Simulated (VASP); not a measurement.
# SbAs in VASP: further runs

Runs on SbAs. Level: PBE+D3(BJ). Tasks: single point.

All numbers are computed with VASP 6.6.1; they aren't measurements. Logs are shortened: lines on timing, memory, paths and dates and some standing lists are left out, and cuts for length are marked.

**1. Starting point**

The cell holds a slab with vacuum, 2 atoms: a = 3.824 Å, b = 3.824 Å, c = 28.000 Å, α = 90.00°, β = 90.00°, γ = 120.00°.

The cell was built by a generator and needn't be a form met in nature.

**2. Single point, PBE+D3(BJ)**

File INCAR:

```
PREC = Accurate
ENCUT = 520
EDIFF = 1E-6
ISMEAR = 0
SIGMA = 0.02
LREAL = F
LASPH = T
NELM = 60
ALGO = Normal
ISIF = 2
LWAVE = F
LCHARG = F
LDIPOL = T
IDIPOL = 3
DIPOL = 0.5 0.5 0.500
GGA = PE
IVDW = 12
NBANDS = 12
```

File KPOINTS:

```
regular mesh
0
Gamma
  9 9 1
```

File POSCAR:

```
SbAs
1.0
    3.8235740955      0.0000000000      0.0000000000
   -1.9117870477      3.3113122999      0.0000000000
    0.0000000000      0.0000000000     28.0000000000
As Sb
1 1
Direct
    0.3333333333      0.6666666667      0.5271335767
    0.6666666667      0.3333333333      0.4728664233
```

Potentials or basis: VASP PAW PBE potentials, release 64 (As, Sb).

The run is started by

```bash
$ cat potpaw_PBE.64/As/POTCAR potpaw_PBE.64/Sb/POTCAR > POTCAR
$ mpirun -np 1 vasp_std > vasp.out
```

OUTCAR:

```text
PREC = Accurate
   ENCUT = 520
   EDIFF = 1E-6
   ISMEAR = 0
   LREAL = F
   LASPH = T
   NELM = 60
   ISIF = 2
   GGA = PE
   IVDW = 12
 IVDW          = 12

 ion  position               nearest neighbor table
   1  0.333  0.667  0.527-   2 2.68   2 2.68   2 2.68
   2  0.667  0.333  0.473-   1 2.68   1 2.68   1 2.68

  LATTYP: Found a hexagonal cell.
 ALAT       =     3.8235740955
 C/A-ratio  =     7.3229913428

  Lattice vectors:

 A1 = (   3.8235740955,   0.0000000000,   0.0000000000)
 A2 = (  -1.9117870477,   3.3113122999,   0.0000000000)
 A3 = (   0.0000000000,   0.0000000000,  28.0000000000)

Analysis of symmetry for initial positions (statically):
=====================================================================
 Subroutine PRICEL returns:
 Original cell was already a primitive cell.

 Routine SETGRP: Setting up the symmetry group for a
 hexagonal supercell.

 Subroutine GETGRP returns: Found  6 space group operations
 (whereof  6 operations were pure point group operations)
 out of a pool of 24 trial point group operations.

The static configuration has the point symmetry C_3v.

Analysis of symmetry for dynamics (positions and initial velocities):
=====================================================================
 Subroutine PRICEL returns:
 Original cell was already a primitive cell.

 Routine SETGRP: Setting up the symmetry group for a
 hexagonal supercell.

 Subroutine GETGRP returns: Found  6 space group operations
 (whereof  6 operations were pure point group operations)
 out of a pool of 24 trial point group operations.

The dynamic configuration has the point symmetry C_3v.

 Subroutine INISYM returns: Found  6 space group operations
 (whereof  6 operations are pure point group operations),
 and found     1 'primitive' translations

----------------------------------------------------------------------------------------

                                     Primitive cell

  volume of cell :     354.5093

  direct lattice vectors                    reciprocal lattice vectors
     3.823574096  0.000000000  0.000000000     0.261535405  0.150997537  0.000000000
    -1.911787048  3.311312300  0.000000000     0.000000000  0.301995073  0.000000000
     0.000000000  0.000000000 28.000000000     0.000000000  0.000000000  0.035714286

  length of vectors
     3.823574096  3.823574095 28.000000000     0.301995073  0.301995073  0.035714286

  position of ions in fractional coordinates (direct lattice)
     0.333333333  0.666666667  0.527133577
     0.666666667  0.333333333  0.472866423

  ion indices of the primitive-cell ions
   primitive index   ion index
                 1           1
                 2           2

----------------------------------------------------------------------------------------

 KPOINTS: regular mesh

Automatic generation of k-mesh.
 Grid dimensions read from file:
 generate k-points for:    9    9    1

 Generating k-lattice:

  Cartesian coordinates                     Fractional coordinates (reciprocal lattice)
     0.029059489  0.016777504  0.000000000     0.111111111  0.000000000  0.000000000
     0.000000000  0.033555008  0.000000000     0.000000000  0.111111111  0.000000000
     0.000000000  0.000000000  0.035714286     0.000000000  0.000000000  1.000000000

  Length of vectors
     0.033555008  0.033555008  0.035714286

  Shift w.r.t. Gamma in fractional coordinates (k-lattice)
     0.000000000  0.000000000  0.000000000

 Subroutine IBZKPT returns following result:
 ===========================================

 Found     12 irreducible k-points:

 Following reciprocal coordinates:
            Coordinates               Weight
  0.000000  0.000000  0.000000      1.000000
  0.111111  0.000000  0.000000      6.000000
  0.222222  0.000000  0.000000      6.000000
  0.333333  0.000000  0.000000      6.000000
  0.444444  0.000000  0.000000      6.000000
  0.111111  0.111111  0.000000      6.000000
  0.222222  0.111111  0.000000     12.000000
  0.333333  0.111111  0.000000     12.000000
  0.444444  0.111111  0.000000      6.000000
  0.222222  0.222222  0.000000      6.000000
  0.333333  0.222222  0.000000     12.000000
  0.333333  0.333333  0.000000      2.000000
   k-points           NKPTS =     12   k-points in BZ     NKDIM =     12   number of bands    NBANDS=     12
   number of dos      NEDOS =    301   number of ions     NIONS =      2
   total plane-waves  NPLWV = 164640
   dimension x,y,z NGX =    28 NGY =   28 NGZ =  210
   dimension x,y,z NGXF=    56 NGYF=   56 NGZF=  420
   ions per type =               1   1
   NGX,Y,Z   is equivalent  to a cutoff of  12.17, 12.17, 12.47 a.u.
   NGXF,Y,Z  is equivalent  to a cutoff of  24.35, 24.35, 24.94 a.u.
 SYSTEM =  unknown system
   PREC   = accura    normal or accurate (medium, high low for compatibility)
   ISTART =      0    job   : 0-new  1-cont  2-samecut
   ICHARG =      2    charge: 1-file 2-atom 10-const
   ISPIN  =      1    spin polarized calculation?
   LNONCOLLINEAR =      F non collinear calculations
   LSORBIT =      F    spin-orbit coupling
   LASPH  =      T    aspherical Exc in radial PAW
   ENCUT  =  520.0 eV  38.22 Ry    6.18 a.u.   7.11  7.11 52.06*2*pi/ulx,y,z
   NELM   =     60;   NELMIN=  2; NELMDL= -5     # of ELM steps
   EDIFF  = 0.1E-05   stopping-criterion for ELM
   LREAL  =      F    real-space projection
   EDIFFG = 0.1E-04   stopping-criterion for IOM
   NSW    =      0    number of steps for IOM
   IBRION =     -1    ionic relax: 0-MD 1-quasi-New 2-CG
   NFREE  =      0    steps in history (QN), initial steepest desc. (CG)
   ISIF   =      2    stress and relaxation
   ISYM   =      2    0-nonsym 1-usesym 2-fastsym
   POTIM  = 0.5000    time-step for ionic-motion
   TEBEG  =    0.0;   TEEND  =   0.0 temperature during run
   PSTRESS=    0.0 pullay stress
   NELECT =      10.0000    total number of electrons
   NUPDOWN=      -1.0000    fix difference up-down
   EMIN   =  10.00;   EMAX   =-10.00  energy-range for DOS
   EFERMI =   0.00;   METHOD = LEGACY
   ISMEAR =     0;   SIGMA  =   0.02  broadening in eV -4-tet -1-fermi 0-gaus
   EFERMI_NEDOS =   21; number of points for ismear=-14 and -15
   IALGO  =     38    algorithm
   IMIX   =      4    mixing-type and parameters
     AMIX     =   0.40;   BMIX     =  1.00
     AMIX_MAG =   1.60;   BMIX_MAG =  1.00
  volume/ion in A,a.u.               =     177.25      1196.17
  Fermi-wavevector in a.u.,A,eV,Ry     =   0.498347  0.941740  3.379010  0.248350
  Thomas-Fermi vector in A             =   1.505289
   LORBIT       =      0    0 simple, 1 ext, 2 COOP (PROOUT), +10 PAW based schemes
   GGA     = PE    functional components
   LHFCALC =     F    Hartree Fock is set to
   AEXX    =    0.0000 exact exchange contribution
   IVDW    =    12    specifies the selected vdW correction
   LEPSILON=     F    determine dielectric tensor
   LRPA    =     F    only Hartree local field effects (RPA)
 non-spin polarized calculation
 Gauss-broadening in eV      SIGMA  =   0.02
  energy-cutoff  :      520.00
  volume of cell :      354.51
 maximum number of plane-waves:      9609
   NGX = 15   NGY = 15   NGZ =105

 number of electron      10.0000000 magnetization

 dipolmoment           0.000000      0.000000     -0.000009 electrons x Angstroem

 number of electron       9.9999999 magnetization

 dipolmoment           0.000000      0.000000      0.023529 electrons x Angstroem

 Free energy of the ion-electron system (eV)
  ---------------------------------------------------
  ext. energy  EPLUGINS =         0.00000000
  ---------------------------------------------------
  free energy    TOTEN  =        -8.70944304 eV

  energy without entropy =       -8.70944304  energy(sigma->0) =       -8.70944304

 E-fermi :  -3.3558     XC(G=0):  -1.9190

 val. band max:       -3.5029701968   @ k =   0.0000   0.0000   0.0000
 cond. band min:      -2.0917301537   @ k =   0.3333   0.0000   0.0000
 fundamental gap:      1.4112400431
 Fermi energy:        -3.3557878193

 k-point     1 :       0.0000    0.0000    0.0000
  band No.  band energies     occupation
      1     -16.0135      2.00000
      2     -10.2917      2.00000
      3      -4.1780      2.00000
      4      -3.5030      2.00000
      5      -3.5030      2.00000
      6      -1.7025      0.00000
      7      -0.1632      0.00000
      8      -0.1632      0.00000
      9       0.9456      0.00000
     10       1.3812      0.00000
     11       1.6594      0.00000
     12       2.0113      0.00000

 k-point     2 :       0.1111    0.0000    0.0000
  band No.  band energies     occupation
      1     -15.8673      2.00000
      2     -10.2698      2.00000
      3      -4.7033      2.00000
      4      -4.1057      2.00000
      5      -3.8068      2.00000
      6      -1.0907      0.00000
      7      -0.2528      0.00000
      8       0.1179      0.00000
      9       1.1548      0.00000
     10       1.5545      0.00000
     11       1.8264      0.00000
     12       2.1842      0.00000

 k-point     3 :       0.2222    0.0000    0.0000
  band No.  band energies     occupation
      1     -15.4397      2.00000
      2     -10.3314      2.00000
      3      -6.1756      2.00000
      4      -4.3923      2.00000
      5      -4.0139      2.00000
      6      -1.7936      0.00000
      7       0.3798      0.00000
      8       0.5110      0.00000
      9       1.5902      0.00000
     10       2.0211      0.00000
     11       2.3262      0.00000
     12       2.6642      0.00000
[... 106 lines left out ...]
 k-point    11 :       0.3333    0.2222    0.0000
  band No.  band energies     occupation
      1     -13.7543      2.00000
      2     -11.7352      2.00000
      3      -7.1484      2.00000
      4      -5.9827      2.00000
      5      -4.8911      2.00000
      6      -1.5053      0.00000
      7      -0.1309      0.00000
      8       0.7031      0.00000
      9       3.1274      0.00000
     10       3.9562      0.00000
     11       4.2347      0.00000
     12       4.6785      0.00000

 k-point    12 :       0.3333    0.3333    0.0000
  band No.  band energies     occupation
      1     -13.4291      2.00000
      2     -12.0058      2.00000
      3      -7.4922      2.00000
      4      -5.6135      2.00000
      5      -5.2307      2.00000
      6      -1.8710      0.00000
      7       0.1890      0.00000
      8       0.8912      0.00000
      9       3.7973      0.00000
     10       4.4678      0.00000
     11       4.6928      0.00000
     12       4.9734      0.00000

------------------------ aborting loop because EDIFF is reached ----------------------------------------

 vacuum level on the upper side and lower side of the slab       (xc-potential included)         0.158        -0.172

 Edisp (eV)   -0.44925

 E8    (eV) :    -0.2147

  FORCE on cell =-STRESS in cart. coord.  units (eV):
  Direction    XX          YY          ZZ          XY          YZ          ZX
  --------------------------------------------------------------------------------------
  -------------------------------------------------------------------------------------
  Total       0.04079     0.04079     0.12692     0.00000     0.00000     0.00000
  in kB       0.18435     0.18435     0.57362     0.00000     0.00000     0.00000
  external pressure =        0.31 kB  Pullay stress =        0.00 kB

 VOLUME and BASIS-vectors are now :
 -----------------------------------------------------------------------------
  energy-cutoff  :      520.00
  volume of cell :      354.51
      direct lattice vectors                 reciprocal lattice vectors
     3.823574096  0.000000000  0.000000000     0.261535405  0.150997537  0.000000000
    -1.911787048  3.311312300  0.000000000     0.000000000  0.301995073  0.000000000
     0.000000000  0.000000000 28.000000000     0.000000000  0.000000000  0.035714286

 POSITION                                       TOTAL-FORCE (eV/Angst)
 -----------------------------------------------------------------------------------
     -0.00000      2.20754     14.75974         0.000000      0.000000      0.084920
      1.91179      1.10377     13.24026        -0.000000      0.000000     -0.084920
 -----------------------------------------------------------------------------------
    total drift:                                0.000000     -0.000000     -0.000122

  FREE ENERGIE OF THE ION-ELECTRON SYSTEM (eV)
  ---------------------------------------------------
  free  energy   TOTEN  =        -9.1586953928 eV

  energy  without entropy=       -9.1586953928  energy(sigma->0) =       -9.15869539

 vacuum level on the upper side and lower side of the slab         1.731         1.395
```

Wall time 2 min (1 thread of Intel Xeon Platinum 8488C (Sapphire Rapids), shared host); peak memory 0.44 GiB.

Results:

| Property | Result |
| --- | --- |
| Free energy | -9.1587 eV |
| Largest force | 0.085 eV/Å |
| Band gap on the k mesh | 1.41 eV, indirect (least direct gap 1.80 eV) |
| Dispersion energy per atom | -0.225 eV |

Forces on the atoms (eV/Å):
```
As   0.000  0.000  0.085
Sb   0.000  0.000 -0.085
```

Caveat: spin-orbit coupling is left out, which moves the levels of the heavy elements.

**3. Single point, PBE+D3(BJ)**

This run uses another cell than the first one, of 177.94 Å³/atom, 1.004 times its volume.

File INCAR:

```
SYSTEM = SbAs
PREC = Accurate
ENCUT = 520
EDIFF = 1E-6
ISMEAR = 0
SIGMA = 0.02
LREAL = .FALSE.
LASPH = .TRUE.
NELM = 80
ALGO = Normal
ISIF = 2
LWAVE = .FALSE.
LCHARG = .FALSE.
LDIPOL = .TRUE.
IDIPOL = 3
DIPOL = 0.5 0.5 0.500
GGA = PE
IVDW = 12
NBANDS = 12
```

File KPOINTS:

```
regular mesh
0
G
  9 9 1
  0 0 0
```

File POSCAR:

```
SbAs
1.0
    3.8310122378      0.0000000000      0.0000000000
   -1.9155061189      3.3177539202      0.0000000000
    0.0000000000      0.0000000000     28.0000000000
As Sb
1 1
Direct
    0.3333333333      0.6666666667      0.5270520616
    0.6666666667      0.3333333333      0.4729479384
```

Potentials or basis: VASP PAW PBE potentials, release 64 (As, Sb).

The run is started by

```bash
$ cat potpaw_PBE.64/As/POTCAR potpaw_PBE.64/Sb/POTCAR > POTCAR
$ mpirun -np 1 vasp_std > vasp.out
```

It took 1.8 min on 1 thread of Intel Xeon Platinum 8488C (Sapphire Rapids), shared host; peak memory 0.43 GiB.

It converged, with:

- Free energy: -9.1583 eV
- Largest force: 0.108 eV/Å
- Band gap on the k mesh: 1.44 eV, indirect (least direct gap 1.79 eV)
- Dispersion energy per atom: -0.224 eV

Forces on the atoms (eV/Å):
```
As   0.000  0.000  0.108
Sb   0.000  0.000 -0.108
```

Levels at points of the mesh, in eV from the valence-band top:
```tsv
k point	band 2	band 3	band 4	band 5	band 6	band 7	band 8	band 9
(0.00, 0.00, 0.00)	-6.74	-0.62	0.00	0.00	1.79	3.34	3.34	4.48
```

Caveat: spin-orbit coupling is left out, which moves the levels of the heavy elements.

**4. Single point, PBE+D3(BJ) (the lower layer alone in the bilayer's cell)**

File INCAR:

```
SYSTEM = SbAs
  ALGO = Normal
  DIPOL = 0.5 0.5 0.256
  EDIFF = 1E-6
  ENCUT = 520
  GGA = PE
  IDIPOL = 3
  ISIF = 2
  ISMEAR = 0
  IVDW = 12
  LASPH = .TRUE.
  LCHARG = .FALSE.
  LDIPOL = .TRUE.
  LREAL = .FALSE.
  LWAVE = .FALSE.
  NBANDS = 12
  NELM = 80
  PREC = Accurate
  SIGMA = 0.05
```

File KPOINTS:

```
k-points
0
G
  9 9 1
  0 0 0
```

File POSCAR:

```
SbAs
1.0
    3.8235740955      0.0000000000      0.0000000000
   -1.9117870477      3.3113122999      0.0000000000
    0.0000000000      0.0000000000     20.5389605905
As Sb
1 1
Direct
    0.3333333333      0.6666666667      0.2930761890
    0.6666666667      0.3333333333      0.2190957999
```

Potentials or basis: VASP PAW PBE potentials, release 64 (As, Sb).

The run is started by

```bash
$ cat potpaw_PBE.64/As/POTCAR potpaw_PBE.64/Sb/POTCAR > POTCAR
$ mpirun -np 1 vasp_std > vasp.out
```

OUTCAR:

```text
SYSTEM = SbAs
   EDIFF = 1E-6
   ENCUT = 520
   GGA = PE
   ISIF = 2
   ISMEAR = 0
   IVDW = 12
   LASPH = .TRUE.
   LREAL = .FALSE.
   NELM = 80
   PREC = Accurate
 IVDW          = 12

 ion  position               nearest neighbor table
   1  0.333  0.667  0.293-   2 2.68   2 2.68   2 2.68
   2  0.667  0.333  0.219-   1 2.68   1 2.68   1 2.68

  LATTYP: Found a hexagonal cell.
 ALAT       =     3.8235740955
 C/A-ratio  =     5.3716653784

  Lattice vectors:

 A1 = (   3.8235740955,   0.0000000000,   0.0000000000)
[... 361 lines left out ...]

 Edisp (eV)   -0.44967

 E8    (eV) :    -0.2147

  FORCE on cell =-STRESS in cart. coord.  units (eV):
  Direction    XX          YY          ZZ          XY          YZ          ZX
  --------------------------------------------------------------------------------------
  -------------------------------------------------------------------------------------
  Total       0.04035     0.04035     0.12520     0.00000     0.00000    -0.00000
  in kB       0.24860     0.24860     0.77135     0.00000     0.00000    -0.00000
  external pressure =        0.42 kB  Pullay stress =        0.00 kB

 VOLUME and BASIS-vectors are now :
 -----------------------------------------------------------------------------
  energy-cutoff  :      520.00
  volume of cell :      260.04
      direct lattice vectors                 reciprocal lattice vectors
     3.823574096  0.000000000  0.000000000     0.261535405  0.150997537  0.000000000
    -1.911787048  3.311312300  0.000000000     0.000000000  0.301995073  0.000000000
     0.000000000  0.000000000 20.538960591     0.000000000  0.000000000  0.048687956

 POSITION                                       TOTAL-FORCE (eV/Angst)
 -----------------------------------------------------------------------------------
     -0.00000      2.20754      6.01948         0.000000     -0.000000      0.085033
      1.91179      1.10377      4.50000        -0.000000      0.000000     -0.085033
 -----------------------------------------------------------------------------------
    total drift:                                0.000000     -0.000000     -0.000431

  FREE ENERGIE OF THE ION-ELECTRON SYSTEM (eV)
  ---------------------------------------------------
  free  energy   TOTEN  =        -9.1591208298 eV

  energy  without entropy=       -9.1591208298  energy(sigma->0) =       -9.15912083

 vacuum level on the upper side and lower side of the slab         2.160         1.818
```

OSZICAR:

```text
N       E                     dE             d eps       ncg     rms          rms(c)
DAV:   1     0.588206677143E+02    0.58821E+02   -0.28424E+03   288   0.548E+02
DAV:   2    -0.224752010763E+01   -0.61068E+02   -0.56910E+02   428   0.920E+01
DAV:   3    -0.869183188547E+01   -0.64443E+01   -0.64080E+01   416   0.373E+01
[... 12 lines left out ...]
DAV:  16    -0.870943690872E+01   -0.36278E-04   -0.20520E-06   352   0.686E-03    0.168E-03
DAV:  17    -0.870944767594E+01   -0.10767E-04   -0.27536E-07   356   0.235E-03    0.806E-04
DAV:  18    -0.870945020441E+01   -0.25285E-05   -0.12966E-07   364   0.112E-03    0.323E-04
DAV:  19    -0.870945171844E+01   -0.15140E-05   -0.13648E-07   348   0.939E-04    0.251E-04
DAV:  20    -0.870945231443E+01   -0.59600E-06   -0.54850E-09   284   0.234E-04
   1 F= -.91591208E+01 E0= -.91591208E+01  d E =-.273804E-11
```

Wall time 75 s (1 thread of Intel Xeon Platinum 8488C (Sapphire Rapids), shared host); peak memory 0.35 GiB.

Results:

```
Free energy                : -9.1591 eV
Largest force              : 0.085 eV/Å
Band gap on the k mesh     : 1.41 eV, indirect (least direct gap 1.80 eV)
Dispersion energy per atom : -0.225 eV
```

Forces in eV/Å, atoms in the order of the input:
```
As   0.000  0.000  0.085
Sb   0.000  0.000 -0.085
```

Levels at points of the mesh, in eV from the valence-band top:
```tsv
k point	band 2	band 3	band 4	band 5	band 6	band 7	band 8	band 9
(0.00, 0.00, 0.00)	-6.79	-0.68	0.00	0.00	1.80	3.34	3.34	4.46
```

Caveat: spin-orbit coupling is left out, which moves the levels of the heavy elements.

**5. Overview**

| cell | smearing | gap on the mesh (eV) | largest force (eV/Å) |
| --- | --- | --- | --- |
| P3m1, 177.25 Å³/atom | gaussian 0.02 eV | 1.41 | 0.08 |
| P3m1, 177.94 Å³/atom | gaussian 0.02 eV | 1.44 | 0.11 |
| the lower layer alone in the bilayer's cell | gaussian 0.05 eV | 1.41 | 0.09 |

Alike in all rows: task single point; level PBE+D3(BJ); potentials or basis VASP PAW PBE potentials, release 64 (As, Sb); no spin polarisation; k mesh 9 × 9 × 1; cutoff (eV) 520.

Caveats: spin-orbit coupling is left out, which moves the levels of the heavy elements.

Total energies depend on the potentials used, so only differences within one code and one set of settings carry meaning.
